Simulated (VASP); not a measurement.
A VASP calculation is set up with these files.

### POSCAR
```
NaYS2
1.0
  1.9702679286   1.1375349418   6.5592282257
 -1.9702679286   1.1375349418   6.5592282257
  0.0000000000  -2.2750698836   6.5592282257
Na Y S
1 1 2
Direct
  0.0000000000   0.0000000000   0.0000000000
  0.5000000000   0.5000000000   0.5000000000
  0.2426161527   0.2426161527   0.2426161527
  0.7573838473   0.7573838473   0.7573838473
```

**INCAR**
```
! general
SYSTEM  = NaYS2
PREC    = Accurate
ENCUT   = 400   ! plane-wave cut-off (eV)
LREAL   = .False.   ! projection in real space or not
LASPH   = .True.   ! aspherical one-centre terms

! electronic loop
EDIFF   = 1E-6
NELM    = 100
ALGO    = Normal   ! blocked Davidson
LMAXMIX = 4   ! l cut-off of mixed one-centre charges
LMIXTAU = .True.

! smearing
ISMEAR  = 0
SIGMA   = 0.05

! functional
METAGGA = R2SCAN

! ions
IBRION  = 2
NSW     = 60   ! most ionic steps
ISIF    = 3   ! ions, shape and volume
EDIFFG  = -0.02   ! ionic stop

! output
LWAVE   = .False.
LCHARG  = .False.
```

### KPOINTS
```
Automatic
0
gamma
6 6 6
0 0 0
```

POTCAR, in this order: Na_pv Y_sv S (PBE.64 set). Program: vasp_std.

Translate this r2SCAN calculation to the unnamed code.

One equivalent input (not run):
Unnamed-code input:
```yaml
crystal:
  lattice:
    - [1.9702679, 1.1375349, 6.5592282]
    - [-1.9702679, 1.1375349, 6.5592282]
    - [0.0000000, -2.2750699, 6.5592282]
  atoms:
    - { symbol: Na, position: [0.0000000, 0.0000000, 0.0000000] }
    - { symbol: Y, position: [0.5000000, 0.5000000, 0.5000000] }
    - { symbol: S, position: [0.2426162, 0.2426162, 0.2426162] }
    - { symbol: S, position: [0.7573838, 0.7573838, 0.7573838] }
kpoints:
  mp_grid: { grid: [6, 6, 6] }
hamiltonian:
  xc: r2scan
  pseudopotentials: { kind: paw }
scf:
  occupations: { method: gaussian, width: 0.05 }
  max_iter: 100
relax:
  max_steps: 60
  f_tol: 0.02
  cell: {}
output: { forces: true, stress: true, eigenvalues: true }
```
The two are equivalent in intent, not identical: each code has its own PAW files, so the cut-off isn't converted (ENCUT is set for VASP's; basis.ecutwfc is left out, and the unnamed code then takes the one that its files recommend); the unnamed code stops its SCF on the density residual and VASP on the energy change (EDIFF).

The structure comes from a computed database's NaYS2 entry (R-3m); how it stands against other phases isn't given here. This run relaxes it. Symmetry was kept, so distortions that lower it aren't found. The start is the result of an earlier pass.
